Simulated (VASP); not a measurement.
These are PBEsol GGA, VASP's PBE PAW potentials (set 64) (plane waves; VASP 6.6.1) values and carry that method's errors. For the alloy's cell: Run with 400 eV cut-off, 5×5×5 Γ-centred mesh, tetrahedra with Blöchl corrections, potentials In_d P Ga_d.

```tsv
end member	E (eV/atom)	V (Å³/atom)	gap (eV)
GaP (zinc blende)	-4.9607	20.04	1.45 (indirect)
InP (zinc blende)	-4.5780	25.38	0.57 (direct)
```

An ordered cell with a fraction 0.25 of the second end member relaxes to

```
CELL_PARAMETERS angstrom
      5.54515     0.00000     0.00000
      0.00000     5.54515     0.00000
      0.00000     0.00000     5.54515
ATOMIC_POSITIONS crystal
  In 0.00000 0.00000 0.00000
  P  0.26032 0.26032 0.26032
  P  0.73968 0.73968 0.26032
  P  0.73968 0.26032 0.73968
  P  0.26032 0.73968 0.73968
  Ga 0.50000 0.50000 0.00000
  Ga 0.50000 0.00000 0.50000
  Ga 0.00000 0.50000 0.50000
```

Unless said otherwise, spin-orbit coupling is left out, though it shifts the bands of the heavy elements here.

**Question.** Estimate the mixing energy, the deviation from a linear volume and the gap.

**Answer.** Its energy is -4.8442 eV/atom, so the mixing energy is 21 meV/atom. The volume of 21.31 Å³/atom lies -0.3 % from the linear mean. The gap is 1.17 eV against a linear mean of 1.23 eV, an apparent bowing of 0.3 eV for this ordering. The linear mean mixes GaP's indirect gap with InP's direct one, so this isn't the bowing of a single band edge.
